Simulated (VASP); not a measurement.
Method: PBE GGA with D3 dispersion (Becke-Johnson damping), VASP's PBE PAW potentials (set 64) (plane waves; VASP).

The input files of a VASP run:

POSCAR:
```
MoSe2 slab of MoSe2/Ag
1.0
  5.6984470000   0.0000000000   0.0000000000
 -2.8492240000   4.9350000000   0.0000000000
  0.0000000000   0.0000000000  18.3359400000
Mo Se
3 6
Cart
  1.8994804339   0.0000000000   9.1679700000
  1.8994829497   3.2900016450   9.1679700000
 -0.9497403836   1.6449983550   9.1679700000
  0.9497400503   1.6449983550  10.8359354540
  0.9497400503   1.6449983550   7.5000045460
  3.7989665661   0.0000000000  10.8359354540
  3.7989665661   0.0000000000   7.5000045460
 -1.8994836164   3.2900016450  10.8359354540
 -1.8994836164   3.2900016450   7.5000045460
```

### KPOINTS
```
Regular mesh
0
G
5 5 1
```

### INCAR
```
SIGMA = 0.05   ! width (eV)
ISIF = 2
NELM = 100   ! most electronic steps
LMAXMIX = 4   ! l cut-off of mixed one-centre charges
ISMEAR = 0
IDIPOL = 3
DIPOL = 0.5 0.5 0.5
IBRION = 2   ! conjugate gradients
LREAL = Auto   ! projection in real space or not
PREC = Normal
GGA = PE   ! PBE
NELMIN = 4
EDIFF = 1E-5   ! SCF stop (eV)
SYMPREC = 1E-4
IVDW = 12   ! D3, Becke-Johnson
EDIFFG = -0.03
NSW = 70   ! most ionic steps
ENCUT = 350
LWAVE = T
ALGO = Normal   ! blocked Davidson
LCHARG = F
LASPH = T   ! aspherical one-centre terms
LDIPOL = T
SYSTEM = MoSe2 slab of MoSe2/Ag
```

POTCAR, in this order: Mo Se (PBE.64 set). Program: vasp_std.

What VASP printed:

### OUTCAR
```
 ion  position               nearest neighbor table
   1  0.333  0.000  0.500-   8 2.53   9 2.53   4 2.53   5 2.53   6 2.53   7 2.53   2 3.29   3 3.29
                             3 3.29   2 3.29   3 3.29   2 3.29
   2  0.667  0.667  0.500-   8 2.53   9 2.53   6 2.53   7 2.53   4 2.53   5 2.53   1 3.29   3 3.29
                             3 3.29   1 3.29   1 3.29   3 3.29
   3  0.000  0.333  0.500-   6 2.53   7 2.53   4 2.53   5 2.53   8 2.53   9 2.53   2 3.29   1 3.29
                             2 3.29   1 3.29   1 3.29   2 3.29
   4  0.333  0.333  0.591-   3 2.53   1 2.53   2 2.53
   5  0.333  0.333  0.409-   3 2.53   1 2.53   2 2.53
   6  0.667  0.000  0.591-   3 2.53   2 2.53   1 2.53
   7  0.667  0.000  0.409-   3 2.53   2 2.53   1 2.53
   8  0.000  0.667  0.591-   1 2.53   2 2.53   3 2.53
   9  0.000  0.667  0.409-   1 2.53   2 2.53   3 2.53
  LATTYP: Found a hexagonal cell.
 ALAT       =     5.6984470000
 C/A-ratio  =     3.2177082633
 Subroutine PRICEL returns following result:
  LATTYP: Found a hexagonal cell.
 ALAT       =     3.2900063677
 C/A-ratio  =     5.5732232557
 Subroutine GETGRP returns: Found 12 space group operations
The static configuration has the point symmetry D_3h.
The dynamic configuration has the point symmetry D_3h.
 Subroutine INISYM returns: Found 12 space group operations
 Subroutine IBZKPT returns following result:
...
```

**OSZICAR**
```
       N       E                     dE             d eps       ncg     rms          rms(c)
DAV:   1     0.359988531932E+03    0.35999E+03   -0.15970E+04   320   0.949E+02
DAV:   2    -0.169498313195E+02   -0.37694E+03   -0.37300E+03   472   0.215E+02
DAV:   3    -0.616887147894E+02   -0.44739E+02   -0.44549E+02   384   0.867E+01
DAV:   4    -0.630388876708E+02   -0.13502E+01   -0.13467E+01   456   0.167E+01
DAV:   5    -0.630787171895E+02   -0.39830E-01   -0.39813E-01   456   0.269E+00    0.329E+01
DAV:   6    -0.609964874228E+02    0.20822E+01   -0.25066E+01   480   0.185E+01    0.104E+01
DAV:   7    -0.605603711184E+02    0.43612E+00   -0.18149E+01   424   0.169E+01    0.979E+00
DAV:   8    -0.599033166842E+02    0.65705E+00   -0.30001E+00   480   0.687E+00    0.192E+00
DAV:   9    -0.598982284465E+02    0.50882E-02   -0.23871E-01   472   0.215E+00    0.705E-01
DAV:  10    -0.598925898756E+02    0.56386E-02   -0.29860E-02   456   0.749E-01    0.237E-01
DAV:  11    -0.598900809319E+02    0.25089E-02   -0.38380E-03   376   0.269E-01    0.141E-01
DAV:  12    -0.598900099025E+02    0.71029E-04   -0.57755E-04   480   0.745E-02    0.503E-02
DAV:  13    -0.598899591006E+02    0.50802E-04   -0.14359E-03   376   0.121E-01    0.401E-02
DAV:  14    -0.598902605298E+02   -0.30143E-03   -0.29193E-04   496   0.689E-02    0.447E-02
DAV:  15    -0.598903926656E+02   -0.13214E-03   -0.32533E-05   320   0.247E-02    0.428E-02
DAV:  16    -0.598905147057E+02   -0.12204E-03   -0.11334E-04   440   0.364E-02    0.126E-02
DAV:  17    -0.598905704986E+02   -0.55793E-04   -0.15129E-05   312   0.150E-02    0.639E-03
DAV:  18    -0.598907117338E+02   -0.14124E-03   -0.12824E-05   312   0.111E-02    0.288E-03
DAV:  19    -0.598907622020E+02   -0.50468E-04   -0.35233E-06   288   0.727E-03    0.154E-03
DAV:  20    -0.598907984661E+02   -0.36264E-04   -0.36320E-06   296   0.466E-03    0.461E-04
DAV:  21    -0.598908070065E+02   -0.85404E-05   -0.87320E-07   280   0.245E-03
   1 F= -.63013024E+02 E0= -.63013024E+02  d E =-.630130E+02
       N       E                     dE             d eps       ncg     rms          rms(c)
DAV:   1    -0.598938141475E+02   -0.30157E-02   -0.69472E-02   368   0.112E+00    0.180E-01
DAV:   2    -0.598940982055E+02   -0.28406E-03   -0.38706E-03   384   0.263E-01    0.126E-01
DAV:   3    -0.598940911623E+02    0.70432E-05   -0.80210E-05   416   0.439E-02    0.785E-02
DAV:   4    -0.598940884270E+02    0.27353E-05   -0.46938E-05   368   0.264E-02
   2 F= -.63013827E+02 E0= -.63013827E+02  d E =-.802791E-03
```

File OUTCAR:
```
------------------------ aborting loop because EDIFF is reached ----------------------------------------
 Edisp (eV)   -3.11974
  FORCE on cell =-STRESS in cart. coord.  units (eV):
  Direction    XX          YY          ZZ          XY          YZ          ZX
  --------------------------------------------------------------------------------------
  Total      -0.90099    -0.90099    -0.25552     0.00000     0.00000     0.00000
  in kB      -2.79952    -2.79952    -0.79393     0.00000     0.00000     0.00000
  external pressure =       -2.13 kB  Pullay stress =        0.00 kB
  volume of cell :      515.64
      direct lattice vectors                 reciprocal lattice vectors
     5.698447000  0.000000000  0.000000000     0.175486409  0.101317140  0.000000000
    -2.849224000  4.935000000  0.000000000     0.000000000  0.202634245  0.000000000
     0.000000000  0.000000000 18.335940000     0.000000000  0.000000000  0.054537700
 POSITION                                       TOTAL-FORCE (eV/Angst)
 -----------------------------------------------------------------------------------
      1.89948      0.00000      9.16797        -0.000000     -0.000000      0.000000
      1.89948      3.29000      9.16797         0.000000     -0.000000      0.000000
     -0.94974      1.64500      9.16797        -0.000000     -0.000000      0.000000
      0.94974      1.64500     10.83950         0.000000      0.000000      0.003620
      0.94974      1.64500      7.49644        -0.000000      0.000000     -0.003620
      3.79897      0.00000     10.83950         0.000000     -0.000000      0.003620
      0.94974      4.93500      7.49644        -0.000000     -0.000000     -0.003620
     -1.89948      3.29000     10.83950        -0.000000     -0.000000      0.003620
     -1.89948      3.29000      7.49644        -0.000000     -0.000000     -0.003620
 -----------------------------------------------------------------------------------
    total drift:                                0.000016      0.000027     -0.000001
  FREE ENERGIE OF THE ION-ELECTRON SYSTEM (eV)
  ---------------------------------------------------
  free  energy   TOTEN  =       -63.0138269239 eV

  energy  without entropy=      -63.0138269239  energy(sigma->0) =      -63.01382692

 reached required accuracy - stopping structural energy minimisation
```
(Selected blocks of OUTCAR.)

### CONTCAR
```
MoSe2 slab of MoSe2/Ag
   1.00000000000000
     5.6984469999999998    0.0000000000000000    0.0000000000000000
    -2.8492240000000000    4.9349999999999996    0.0000000000000000
     0.0000000000000000    0.0000000000000000   18.3359400000000008
  Mo              Se
     3     6
Direct
     0.3333330000000032    0.0000000000000000    0.5000000000000000
     0.6666669999999968    0.6666669999999968    0.5000000000000000
     0.0000000000000000    0.3333330000000032    0.5000000000000000
     0.3333330000000032    0.3333330000000032    0.5911616738767532
     0.3333330000000032    0.3333330000000032    0.4088383261232468
     0.6666669999999968    0.0000000000000000    0.5911616738767532
     0.6666669999999968    1.0000000000000000    0.4088383261232468
     0.0000000000000000    0.6666669999999968    0.5911616738767532
     0.0000000000000000    0.6666669999999968    0.4088383261232468
```

OUTCAR:
```
 val. band max:       -1.8218370268   @ k =   0.0000   0.0000   0.0000

 cond. band min:      -0.3024873721   @ k =   0.0000   0.0000   0.0000


 Fermi energy:        -1.5591374066

 k-point     1 :       0.0000    0.0000    0.0000
  band No.  band energies     occupation
      1     -16.0836      2.00000
      2     -15.1411      2.00000
      3     -14.0582      2.00000
      4     -14.0582      2.00000
      5     -13.9228      2.00000
      6     -13.9228      2.00000
      7      -7.2644      2.00000
      8      -6.8954      2.00000
      9      -6.8953      2.00000
     10      -6.3761      2.00000
     11      -6.3761      2.00000
     12      -5.8407      2.00000
     13      -5.8406      2.00000
     14      -5.2337      2.00000
     15      -5.2337      2.00000
     16      -4.8215      2.00000
     17      -4.8215      2.00000
     18      -3.9766      2.00000
     19      -3.9766      2.00000
     20      -3.9413      2.00000
     21      -3.9413      2.00000
     22      -3.7157      2.00000
     23      -2.9437      2.00000
     24      -2.9437      2.00000
     25      -2.1663      2.00000
     26      -1.8219      2.00000
     27      -1.8218      2.00000
     28      -0.3025      0.00000
     29      -0.3025      0.00000
     30       0.7118      0.00000
     31       0.7118      0.00000
     32       1.1096      0.00000

 k-point     2 :       0.2000    0.0000    0.0000
  band No.  band energies     occupation
      1     -15.9071      2.00000
      2     -15.0339      2.00000
      3     -14.2407      2.00000
      4     -14.1605      2.00000
      5     -14.0360      2.00000
      6     -13.9934      2.00000
      7      -7.0461      2.00000
      8      -6.9993      2.00000
      9      -6.7641      2.00000
     10      -6.7631      2.00000
     11      -6.6233      2.00000
     12      -5.5397      2.00000
     13      -5.3390      2.00000
     14      -4.9629      2.00000
     15      -4.8967      2.00000
     16      -4.8543      2.00000
...
```

The cell is a thin slab with vacuum, built from MoSe2 (2H layered).
